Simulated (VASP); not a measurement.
A run of VASP 6.6.1 is set up as follows.

The input INCAR:

```
PREC = Accurate ; ENCUT = 520
EDIFF = 1E-7 ; ISMEAR = -1
SIGMA = 0.05 ; LREAL = False
LASPH = True ; NELM = 60
ALGO = Normal ; ISIF = 2
LWAVE = False ; LCHARG = False
GGA = PE ; NBANDS = 16
```

The input KPOINTS:

```
Automatic mesh
0
Gamma
  8 8 8
```

Contents of POSCAR:

```
ZnP
1.0
    3.4193851600      0.0000000000      0.0000000000
    0.0000000000      3.4193851600      0.0000000000
    0.0000000000      0.0000000000      3.4193851600
Zn P
1 1
Direct
    0.0000000000      0.0000000000      0.0000000000
    0.5000000000      0.5000000000      0.5000000000
```

Potentials or basis: VASP PAW PBE potentials, release 64 (Zn, P).

Run with:

```sh
$ cat potpaw_PBE.64/Zn/POTCAR potpaw_PBE.64/P/POTCAR > POTCAR
$ mpirun -np 1 vasp_std > vasp.out
```

Problem. Predict the pressure.

Solution. -11.8 GPa.

Problem. Estimate the band gap on the k mesh.

Solution. None (metal or under the smearing width).

The PBE single point behind this (2 atoms in its input) took 11 s on one MPI rank of Intel Xeon 6975P-C (Granite Rapids). The host was shared, so the time is rough.
